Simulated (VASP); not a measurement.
VASP runs on C (diamond) share one base input (PBE GGA, plane waves, VASP's PBE PAW potentials (set 64)) and change the settings named in each case.

### INCAR
```
# general
SYSTEM = C
PREC   = Accurate
ENCUT  = 520
LREAL  = .FALSE.
LASPH  = .TRUE.

# electronic loop
EDIFF  = 1E-6
NELM   = 100
ALGO   = Normal

# smearing
ISMEAR = 0
SIGMA  = 0.05

# functional
GGA    = PE

# ions
ISIF   = 2

# output
LWAVE  = .FALSE.
LCHARG = .FALSE.
```

### KPOINTS
```
Automatic mesh
0
G
  12 12 12
```

File POSCAR:
```
C
1
    0.0000000000     1.7402750000     1.7798260000
    1.7408840000     0.0000000000     1.7798260000
    1.7408840000     1.7402750000     0.0000000000
C
2
Direct
  0.0000000000   0.0000000000   0.0000000000
  0.2320380000   0.2679620000   0.2679620000
```

POTCAR, in this order: C (PBE.64 set). Program: vasp_std.

```json
[
 {"change": "base run", "E(σ→0) (eV/atom)": "-9.0215", "largest force (eV/Å)": "2.563", "gap on the mesh (eV)": "3.05", "−TS (eV)": "0.0000"},
 {"change": "NELECT = 7.5", "E(σ→0) (eV/atom)": "-11.2204", "largest force (eV/Å)": "0.678", "gap on the mesh (eV)": "0.00", "−TS (eV)": "-0.0006"},
 {"change": "NELECT = 7.9", "E(σ→0) (eV/atom)": "-9.5256", "largest force (eV/Å)": "1.789", "gap on the mesh (eV)": "0.00", "−TS (eV)": "-0.0001"},
 {"change": "NELECT = 7.98", "E(σ→0) (eV/atom)": "-9.1292", "largest force (eV/Å)": "2.339", "gap on the mesh (eV)": "0.00", "−TS (eV)": "-0.0001"},
 {"change": "NELECT = 8.02", "E(σ→0) (eV/atom)": "-8.8745", "largest force (eV/Å)": "2.515", "gap on the mesh (eV)": "0.00", "−TS (eV)": "-0.0002"},
 {"change": "NELECT = 8.1", "E(σ→0) (eV/atom)": "-8.2693", "largest force (eV/Å)": "2.318", "gap on the mesh (eV)": "0.00", "−TS (eV)": "-0.0003"},
 {"change": "NELECT = 8.5", "E(σ→0) (eV/atom)": "___", "largest force (eV/Å)": "___", "gap on the mesh (eV)": "0.00", "−TS (eV)": "___"}
]
```

Problem. Complete the blanks.

Solution. 
- NELECT = 8.5, E(σ→0) (eV/atom): -5.1001
- NELECT = 8.5, largest force (eV/Å): 1.012
- NELECT = 8.5, −TS (eV): -0.0005

Charged cells carry a uniform compensating background. Their total energies depend on the zero chosen for the average electrostatic potential, so the fall in energy as electrons are removed doesn't mean that the crystal becomes more stable.

Left out are runs that ran out of time, are held back, or changed the cell or the kind of run, fixed moments of cells without a moment, rows past the twelfth, gaps on odd meshes, pressures of charged cells and columns that move by less than the noise.

The compound is C in the diamond structure. The cell was not relaxed at this level, it is distorted from the ideal structure.
